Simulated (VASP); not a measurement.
# CaAg2Ir (a cell with a defect) in VASP: a series of runs

The runs below take CaAg2Ir (a cell with a defect) through single point, molecular dynamics, with PBE.

All numbers are computed with VASP 6.6.1; they aren't measurements. Logs are shortened: lines on timing, memory, paths and dates and some standing lists are left out, and cuts for length are marked.

### 1 Starting point

The cell holds a defect, 4 atoms: a = 3.811 Å, b = 5.536 Å, c = 4.266 Å, α = 90.19°, β = 90.01°, γ = 71.20°.

The cell was built by a generator and needn't be a form met in nature.

### 2 Single point, PBE

INCAR

```
PREC     = Accurate       # precision mode
ENCUT    = 520            # plane-wave cutoff, eV
EDIFF    = 1E-7           # SCF threshold, eV
ISMEAR   = 1              # smearing method
SIGMA    = 0.15           # smearing width, eV
LREAL    = False          # projectors in reciprocal space
LASPH    = True           # aspherical terms in the spheres
NELM     = 100            # most SCF steps
ALGO     = Normal         # electronic algorithm
ISIF     = 2              # what is computed and relaxed
LWAVE    = False          # write WAVECAR
LCHARG   = True           # write CHGCAR
GGA      = PE             # functional
LELF     = True           # ELF
LVHAR    = True         
NBANDS   = 28             # bands
```

KPOINTS

```
Automatic mesh
0
Gamma
  4 3 4
```

POSCAR

```
CaAg2Ir
1.0
    3.8104490000      0.0436940000      0.0003300000
    1.8437530000     -5.2195560000      0.0093060000
   -0.0003760000      0.0074050000     -4.2655130000
Ag Ca Ir
2 1 1
Direct
    0.4102350340      0.1492908578      0.0056965430
    0.5660931036      0.8462019087      0.5111921041
    0.1680967757      0.6702559706      0.0017221549
    0.8286793001      0.3253978460      0.4985774552
```

Potentials or basis: VASP PAW PBE potentials, release 64 (Ag, Ca_sv, Ir).

Started as:

```bash
> cat potpaw_PBE.64/Ag/POTCAR potpaw_PBE.64/Ca_sv/POTCAR potpaw_PBE.64/Ir/POTCAR > POTCAR
> mpirun -np 1 vasp_std > vasp.out
```

OUTCAR:

```text
PREC = Accurate
   ENCUT = 520
   EDIFF = 1E-7
   ISMEAR = 1
   LREAL = False
   LASPH = True
   NELM = 100
   ISIF = 2
   GGA = PE

 ion  position               nearest neighbor table
   1  0.410  0.149  0.006-   2 2.64   2 2.68   3 2.73   4 2.98   4 2.98   4 3.03   4 3.03   3 3.08
                             3 3.23
   2  0.566  0.846  0.511-   1 2.64   1 2.68   4 2.73   3 2.93   3 2.98   3 3.03   3 3.08   4 3.12
                             4 3.18
   3  0.168  0.670  0.002-   1 2.73   2 2.93   2 2.98   2 3.03   1 3.08   2 3.08   1 3.23
   4  0.829  0.325  0.499-   2 2.73   1 2.98   1 2.98   1 3.03   1 3.03   2 3.12   2 3.18

  LATTYP: Found a triclinic cell.
 ALAT       =     5.5356369610
 B/A-ratio  =     0.6883940457
 C/A-ratio  =     0.7705562114
 COS(alpha) =     0.0001548357
 COS(beta)  =     0.0033473530
 COS(gamma) =     0.3222365314

  Lattice vectors:

 A1 = (   1.8437530000,  -5.2195560000,   0.0093060000)
 A2 = (   3.8104490000,   0.0436940000,   0.0003300000)
 A3 = (   0.0003760000,  -0.0074050000,   4.2655130000)

Analysis of symmetry for initial positions (statically):
=====================================================================
 Subroutine PRICEL returns:
 Original cell was already a primitive cell.

 Routine SETGRP: Setting up the symmetry group for a
 triclinic supercell.

 Subroutine GETGRP returns: Found  1 space group operations
 (whereof  1 operations were pure point group operations)
 out of a pool of  2 trial point group operations.

The static configuration has the point symmetry C_1 .

Analysis of symmetry for dynamics (positions and initial velocities):
=====================================================================
 Subroutine PRICEL returns:
 Original cell was already a primitive cell.

 Routine SETGRP: Setting up the symmetry group for a
 triclinic supercell.

 Subroutine GETGRP returns: Found  1 space group operations
 (whereof  1 operations were pure point group operations)
 out of a pool of  2 trial point group operations.

The dynamic configuration has the point symmetry C_1 .

 Subroutine INISYM returns: Found  1 space group operations
 (whereof  1 operations are pure point group operations),
 and found     1 'primitive' translations

----------------------------------------------------------------------------------------

                                     Primitive cell

  volume of cell :      85.1795

  direct lattice vectors                    reciprocal lattice vectors
     3.810449000  0.043694000  0.000330000     0.261377525  0.092329093  0.000137245
     1.843753000 -5.219556000  0.009306000     0.002188082 -0.190814851 -0.000331451
    -0.000376000  0.007405000 -4.265513000     0.000024995 -0.000409155 -0.234439102

  length of vectors
     3.810699523  5.535636961  4.265519444     0.277205503  0.190827684  0.234439461

  position of ions in fractional coordinates (direct lattice)
     0.410235034  0.149290858  0.005696543
     0.566093104  0.846201909  0.511192104
     0.168096776  0.670255971  0.001722155
     0.828679300  0.325397846  0.498577455

  ion indices of the primitive-cell ions
   primitive index   ion index
                 1           1
                 2           2
                 3           3
                 4           4

----------------------------------------------------------------------------------------

 KPOINTS: Automatic mesh

Automatic generation of k-mesh.
 Grid dimensions read from file:
 generate k-points for:    4    3    4

 Generating k-lattice:

  Cartesian coordinates                     Fractional coordinates (reciprocal lattice)
     0.065344381  0.023082273  0.000034311     0.250000000 -0.000000000  0.000000000
     0.000729361 -0.063604950 -0.000110484     0.000000000  0.333333333  0.000000000
     0.000006249 -0.000102289 -0.058609776     0.000000000 -0.000000000  0.250000000

  Length of vectors
     0.069301376  0.063609228  0.058609865

  Shift w.r.t. Gamma in fractional coordinates (k-lattice)
     0.000000000  0.000000000  0.000000000

 Subroutine IBZKPT returns following result:
 ===========================================

 Found     26 irreducible k-points:

 Following reciprocal coordinates:
            Coordinates               Weight
  0.000000  0.000000  0.000000      1.000000
  0.250000 -0.000000 -0.000000      2.000000
  0.500000 -0.000000 -0.000000      1.000000
 -0.000000  0.333333  0.000000      2.000000
  0.250000  0.333333  0.000000      2.000000
  0.500000  0.333333  0.000000      2.000000
[... 16 lines left out ...]
 -0.000000  0.333333  0.500000      2.000000
  0.250000  0.333333  0.500000      2.000000
 [... further k-points ...]
   k-points           NKPTS =     26   k-points in BZ     NKDIM =     26   number of bands    NBANDS=     28
   number of dos      NEDOS =    301   number of ions     NIONS =      4
   total plane-waves  NPLWV =  37632
   dimension x,y,z NGX =    28 NGY =   42 NGZ =   32
[... 34 lines left out ...]
     AMIX_MAG =   1.60;   BMIX_MAG =  1.00
  volume/ion in A,a.u.               =      21.29       143.70
  Fermi-wavevector in a.u.,A,eV,Ry     =   1.282993  2.424506 22.396164  1.646072
  Thomas-Fermi vector in A             =   2.415272
   LORBIT       =      0    0 simple, 1 ext, 2 COOP (PROOUT), +10 PAW based schemes
   GGA     = PE    functional components
   LHFCALC =     F    Hartree Fock is set to
   AEXX    =    0.0000 exact exchange contribution
   IVDW    =     0    specifies the selected vdW correction
   LEPSILON=     F    determine dielectric tensor
   LRPA    =     F    only Hartree local field effects (RPA)
 non-spin polarized calculation
 Methfessel and Paxton  Order N= 1 SIGMA  =   0.15
  energy-cutoff  :      520.00
  volume of cell :       85.18
 maximum number of plane-waves:      2308
   NGX = 15   NGY = 21   NGZ = 15

 number of electron      41.0000002 magnetization

 Free energy of the ion-electron system (eV)
  ---------------------------------------------------
  ext. energy  EPLUGINS =         0.00000000
  ---------------------------------------------------
  free energy    TOTEN  =       -14.92681504 eV

  energy without entropy =      -14.93247040  energy(sigma->0) =      -14.92870016

 E-fermi :   5.3996     XC(G=0): -10.8461

 val. band max:        5.3635227507   @ k =  -0.2500   0.3333   0.5000
 cond. band min:       5.4231996056   @ k =   0.2500   0.3333   0.0000
 fundamental gap:      0.0596768550
 Fermi energy:         5.3996061533

 k-point     1 :       0.0000    0.0000    0.0000
  band No.  band energies     occupation
      1     -35.4129      2.00000
      2     -16.5035      2.00000
      3     -16.4101      2.00000
      4     -16.3996      2.00000
      5      -1.0490      2.00000
      6      -0.2507      2.00000
[... 20 lines left out ...]
     27      10.2706      0.00000
     28      10.8093      0.00000

 k-point     2 :       0.2500   -0.0000   -0.0000
  band No.  band energies     occupation
      1     -35.4091      2.00000
      2     -16.4987      2.00000
      3     -16.4672      2.00000
      4     -16.3964      2.00000
      5      -0.4149      2.00000
      6      -0.1783      2.00000
[... 20 lines left out ...]
     27      10.5236      0.00000
     28      11.2588      0.00000

 k-point     3 :       0.5000   -0.0000   -0.0000
  band No.  band energies     occupation
      1     -35.4054      2.00000
      2     -16.5237      2.00000
      3     -16.4935      2.00000
      4     -16.3931      2.00000
      5      -0.1338      2.00000
      6       0.0016      2.00000
[... 20 lines left out ...]
     27      10.7377      0.00000
     28      11.2333      0.00000

 k-point     4 :      -0.0000    0.3333    0.0000
  band No.  band energies     occupation
      1     -35.4125      2.00000
      2     -16.5123      2.00000
      3     -16.4093      2.00000
      4     -16.4000      2.00000
      5      -0.4307      2.00000
      6      -0.1677      2.00000
[... 578 lines left out ...]
     27      10.4764      0.00000
     28      10.8389      0.00000

 k-point    23 :      -0.0000    0.3333    0.5000
  band No.  band energies     occupation
      1     -35.4108      2.00000
      2     -16.5063      2.00000
      3     -16.4396      2.00000
      4     -16.4098      2.00000
      5      -0.0287      2.00000
      6       0.1287      2.00000
[... 20 lines left out ...]
     27      10.0088      0.00000
     28      10.0580      0.00000

 k-point    24 :       0.2500    0.3333    0.5000
  band No.  band energies     occupation
      1     -35.4075      2.00000
      2     -16.4993      2.00000
      3     -16.4626      2.00000
      4     -16.4310      2.00000
      5       0.0007      2.00000
      6       0.1201      2.00000
[... 20 lines left out ...]
     27      10.2352      0.00000
     28      10.5194      0.00000

 [... further k-points ...]

------------------------ aborting loop because EDIFF is reached ----------------------------------------

  FORCE on cell =-STRESS in cart. coord.  units (eV):
  Direction    XX          YY          ZZ          XY          YZ          ZX
  --------------------------------------------------------------------------------------
  -------------------------------------------------------------------------------------
  Total       -4.1484887     -0.1244990     -0.1428316     -0.6090688      0.1644010      0.0199309
  in kB      -78.0306534     -2.3417535     -2.6865793    -11.4562293      3.0922862      0.3748895
  external PRESSURE =     -27.6863287 kB  Pullay stress =       0.0000000 kB

 VOLUME and BASIS-vectors are now :
 -----------------------------------------------------------------------------
  energy-cutoff  :      520.00
  volume of cell :       85.18
      direct lattice vectors                 reciprocal lattice vectors
     3.810449000  0.043694000  0.000330000     0.261377525  0.092329093  0.000137245
     1.843753000 -5.219556000  0.009306000     0.002188082 -0.190814851 -0.000331451
    -0.000376000  0.007405000 -4.265513000     0.000024995 -0.000409155 -0.234439102

 POSITION                                       TOTAL-FORCE (eV/Angst)
 -----------------------------------------------------------------------------------
      1.83843     -0.76127     -0.02277         0.078313     -0.650864     -0.126678
      3.71706     -4.38828     -2.17243         0.214052     -0.093237      0.285106
      1.87631     -3.49108     -0.00105        -0.294963      0.241147     -0.098429
      3.75741     -1.65853     -2.12339         0.002597      0.502953     -0.059999
 -----------------------------------------------------------------------------------
    total drift:                               -0.000352      0.000175      0.000006

  FREE ENERGIE OF THE ION-ELECTRON SYSTEM (eV)
  ---------------------------------------------------
  free  energy   TOTEN  =       -14.9268150374 eV

  energy  without entropy=      -14.9324704000  energy(sigma->0) =      -14.92870016
```

Wall time 33 s (1 thread of AMD EPYC 9R45 (Zen 5), shared host); peak memory 0.2 GiB.

Results:

```
Free energy            : -14.9268 eV
Pressure               : -2.8 GPa
Largest force          : 0.668 eV/Å
Band gap on the k mesh : none (metal or under the smearing width)
```

Forces on the atoms (eV/Å):
```
Ag   0.078 -0.651 -0.127
Ag   0.214 -0.093  0.285
Ca  -0.295  0.241 -0.098
Ir   0.003  0.503 -0.060
```

Stress tensor (GPa, compression positive):
```
-7.80 -1.15  0.04
-1.15 -0.23  0.31
 0.04  0.31 -0.27
```

Levels at points of the mesh, in eV from the Fermi level:
```csv
k point,band 17,band 18,band 19,band 20,band 21,band 22,band 23,band 24
"(0.00, 0.00, 0.00)",-1.07,-0.93,-0.72,-0.19,-0.11,2.05,2.64,3.00
"(0.50, 0.00, 0.00)",-1.28,-1.21,-1.04,-0.51,0.12,0.83,2.01,2.89
"(0.00, 0.00, 0.50)",-1.47,-0.87,-0.81,-0.78,-0.31,1.46,1.67,3.31
"(0.50, 0.00, 0.50)",-1.40,-1.14,-0.62,-0.13,0.10,0.61,0.71,1.54
```

Caveat: the k mesh is coarse (spacing up to 0.44 Å⁻¹), so the values aren't converged. The run has no spin-orbit coupling, so splittings on Ir are missing.

### 3 Single point, PBE

INCAR

```
  PREC = Accurate
  ENCUT = 520
  EDIFF = 1E-6
  ISMEAR = 1
  SIGMA = 0.15
  LREAL = F
  LASPH = T
  NELM = 100
  ALGO = Fast
  ISIF = 2
  LWAVE = F
  LCHARG = T
  GGA = PE
  LELF = T
  LVHAR = T
  NBANDS = 28
```

KPOINTS

```
regular mesh
0
Gamma
  4 3 4
```

POSCAR

```
CaAg2Ir
1.0
    3.8104490000      0.0436940000      0.0003300000
    1.8437530000     -5.2195560000      0.0093060000
   -0.0003760000      0.0074050000     -4.2655130000
Ag Ca Ir
2 1 1
Direct
    0.4079415841      0.1521717747      0.0073598958
    0.5688487421      0.8442571622      0.5100958260
    0.1680772664      0.6670556215     -0.0009178063
    0.8284239857      0.3255399203      0.4988098394
```

Potentials or basis: VASP PAW PBE potentials, release 64 (Ag, Ca_sv, Ir).

Started as:

```bash
> cat potpaw_PBE.64/Ag/POTCAR potpaw_PBE.64/Ca_sv/POTCAR potpaw_PBE.64/Ir/POTCAR > POTCAR
> mpirun -np 1 vasp_std > vasp.out
```

Wall time 54 s (1 thread of AMD EPYC 9R45 (Zen 5), shared host); peak memory 0.2 GiB.

Results (log left out):

* Free energy: -14.9392 eV
* Pressure: -2.7 GPa
* Largest force: 0.536 eV/Å
* Band gap on the k mesh: none (metal or under the smearing width)

Forces on the atoms (eV/Å):
```
Ag   0.068 -0.418 -0.054
Ag   0.182 -0.202  0.228
Ca  -0.251  0.088 -0.109
Ir   0.001  0.532 -0.066
```

Stress tensor (GPa, compression positive):
```
-7.79 -1.05  0.04
-1.05  0.36  0.06
 0.04  0.06 -0.66
```

Levels at points of the mesh, in eV from the Fermi level:
```tsv
k point	band 16	band 17	band 18	band 19	band 20	band 21	band 22	band 23	band 24	band 25
(0.00, 0.00, 0.00)	-2.43	-1.07	-0.93	-0.72	-0.18	-0.14	2.08	2.64	3.02	3.21
(0.50, 0.00, 0.00)	-2.58	-1.29	-1.22	-1.05	-0.52	0.11	0.85	2.02	2.91	3.07
(0.00, 0.00, 0.50)	-2.91	-1.48	-0.88	-0.82	-0.79	-0.32	1.48	1.71	3.30	3.75
(0.50, 0.00, 0.50)	-2.18	-1.39	-1.13	-0.62	-0.14	0.11	0.60	0.71	1.54	3.59
```

Caveat: the k mesh is coarse (spacing up to 0.44 Å⁻¹), so the values aren't converged. Spin-orbit coupling is left out, which matters for the levels of Ir.

### 4 Single point, PBE

INCAR

```
SYSTEM = CaAg2Ir
PREC = Accurate
ENCUT = 520
EDIFF = 1E-6
ISMEAR = 1
SIGMA = 0.15
LREAL = .False.
LASPH = .True.
NELM = 100
ALGO = Fast
ISIF = 2
LWAVE = .False.
LCHARG = .True.
GGA = PE
LELF = .True.
LVHAR = .True.
NBANDS = 28
```

KPOINTS

```
Automatic mesh
0
Gamma
  4 3 4
  0 0 0
```

POSCAR

```
CaAg2Ir
1.0
    3.8104490000      0.0436940000      0.0003300000
    1.8437530000     -5.2195560000      0.0093060000
   -0.0003760000      0.0074050000     -4.2655130000
Ag Ca Ir
2 1 1
Direct
    0.4055971971      0.1552366122      0.0090515441
    0.5716742830      0.8423913826      0.5088803965
    0.1677230572      0.6637453949     -0.0034075237
    0.8282278284      0.3255570279      0.4990616484
```

Started as:

```bash
> cat potpaw_PBE.64/Ag/POTCAR potpaw_PBE.64/Ca_sv/POTCAR potpaw_PBE.64/Ir/POTCAR > POTCAR
> mpirun -np 1 vasp_std > vasp.out
```

Run time: 52 s. Hardware: 1 thread of AMD EPYC 9R45 (Zen 5), shared host; peak memory 0.2 GiB.

Results (log left out):

```
Free energy            : -14.9442 eV
Pressure               : -2.7 GPa
Largest force          : 0.566 eV/Å
Band gap on the k mesh : none (metal or under the smearing width)
```

Forces on the atoms (eV/Å):
```
Ag   0.058 -0.173  0.012
Ag   0.145 -0.306  0.174
Ca  -0.202 -0.083 -0.115
Ir  -0.001  0.562 -0.072
```

Stress tensor (GPa, compression positive):
```
-7.90 -0.94  0.03
-0.94  0.88 -0.17
 0.03 -0.17 -1.15
```

Levels at points of the mesh, in eV from the Fermi level:
| k point | band 18 | band 19 | band 20 | band 21 | band 22 | band 23 |
| --- | --- | --- | --- | --- | --- | --- |
| (0.00, 0.00, 0.00) | -0.94 | -0.72 | -0.17 | -0.16 | 2.10 | 2.64 |
| (0.50, 0.00, 0.00) | -1.23 | -1.05 | -0.52 | 0.11 | 0.88 | 2.03 |
| (0.00, 0.00, 0.50) | -0.89 | -0.82 | -0.79 | -0.33 | 1.50 | 1.76 |
| (0.50, 0.00, 0.50) | -1.12 | -0.62 | -0.14 | 0.12 | 0.59 | 0.71 |

Caveat: the k mesh is coarse (spacing up to 0.44 Å⁻¹), so the values aren't converged. The run has no spin-orbit coupling, so splittings on Ir are missing.

### 5 Molecular dynamics, PBE

INCAR

```
SYSTEM = CaAg2Ir
PREC = Accurate ; ENCUT = 520
EDIFF = 1E-5 ; ISMEAR = 1
SIGMA = 0.15 ; LREAL = .False.
LASPH = .True. ; NELM = 100
ALGO = Fast ; ISIF = 2
LWAVE = .False. ; LCHARG = .False.
GGA = PE ; IBRION = 0
NSW = 30 ; POTIM = 0.5
TEBEG = 300.0 ; TEEND = 300.0
ISYM = 0 ; NELMIN = 4
RANDOM_SEED = 391585 0 0 ; MDALGO = 1
ANDERSEN_PROB = 0.0
```

KPOINTS

```
regular mesh
0
Gamma
  4 3 4
  0 0 0
```

POSCAR

```
CaAg2Ir
1.0
    3.8104490000      0.0436940000      0.0003300000
    1.8437530000     -5.2195560000      0.0093060000
   -0.0003760000      0.0074050000     -4.2655130000
Ag Ca Ir
2 1 1
Direct
    0.4124360000      0.1466920000      0.0041010000
    0.5634480000      0.8481800000      0.5121390000
    0.1677970000      0.6731730000      0.0044970000
    0.8289910000      0.3251380000      0.4983630000
```

Started as:

```bash
> cat potpaw_PBE.64/Ag/POTCAR potpaw_PBE.64/Ca_sv/POTCAR potpaw_PBE.64/Ir/POTCAR > POTCAR
> mpirun -np 1 vasp_std > vasp.out
```

Run time: 4 min. Hardware: 1 thread of AMD EPYC 9R45 (Zen 5), shared host; peak memory 0.27 GiB.

The path:
| step | potential energy change (eV) | largest force (eV/Å) | pressure (GPa) | volume (Å³) | temperature (K) |
| --- | --- | --- | --- | --- | --- |
| 1 | 0.0000 | 0.8927 | -2.73 | 85.18 | 299 |
| 2 | 0.0005 | 0.8916 | -2.71 | 85.18 | 298 |
| 3 | 0.0010 | 0.8902 | -2.70 | 85.18 | 297 |
| 4 | 0.0014 | 0.8895 | -2.70 | 85.18 | 296 |
| 5 | 0.0019 | 0.8883 | -2.70 | 85.18 | 294 |
| 6 | 0.0023 | 0.8867 | -2.70 | 85.18 | 293 |
| 7 | 0.0027 | 0.8850 | -2.69 | 85.18 | 292 |
| 8 | 0.0031 | 0.8829 | -2.70 | 85.18 | 291 |
| 9 | 0.0035 | 0.8809 | -2.69 | 85.18 | 290 |
| 10 | 0.0039 | 0.8784 | -2.69 | 85.18 | 289 |
| 11 | 0.0042 | 0.8755 | -2.68 | 85.18 | 288 |
| 12 | 0.0046 | 0.8725 | -2.69 | 85.18 | 288 |
| 13 | 0.0049 | 0.8693 | -2.68 | 85.18 | 287 |
| 14 | 0.0051 | 0.8660 | -2.68 | 85.18 | 286 |
| 15 | 0.0054 | 0.8622 | -2.68 | 85.18 | 285 |
| 16 | 0.0056 | 0.8585 | -2.68 | 85.18 | 285 |
| 17 | 0.0059 | 0.8538 | -2.68 | 85.18 | 284 |
| 18 | 0.0061 | 0.8493 | -2.68 | 85.18 | 284 |
| 19 | 0.0062 | 0.8447 | -2.67 | 85.18 | 283 |
| 20 | 0.0064 | 0.8397 | -2.67 | 85.18 | 283 |
| 21 | 0.0065 | 0.8349 | -2.67 | 85.18 | 282 |
| 22 | 0.0066 | 0.8290 | -2.67 | 85.18 | 282 |
| 23 | 0.0067 | 0.8233 | -2.67 | 85.18 | 282 |
| 24 | 0.0068 | 0.8173 | -2.65 | 85.18 | 282 |
| 25 | 0.0068 | 0.8112 | -2.67 | 85.18 | 282 |
| 26 | 0.0069 | 0.8046 | -2.66 | 85.18 | 282 |
| 27 | 0.0069 | 0.7979 | -2.67 | 85.18 | 282 |
| 28 | 0.0069 | 0.7910 | -2.64 | 85.18 | 282 |
| 29 | 0.0068 | 0.7835 | -2.66 | 85.18 | 282 |
| 30 | 0.0068 | 0.7764 | -2.66 | 85.18 | 282 |

Caveat: the k mesh is coarse (spacing up to 0.44 Å⁻¹), so the values aren't converged.
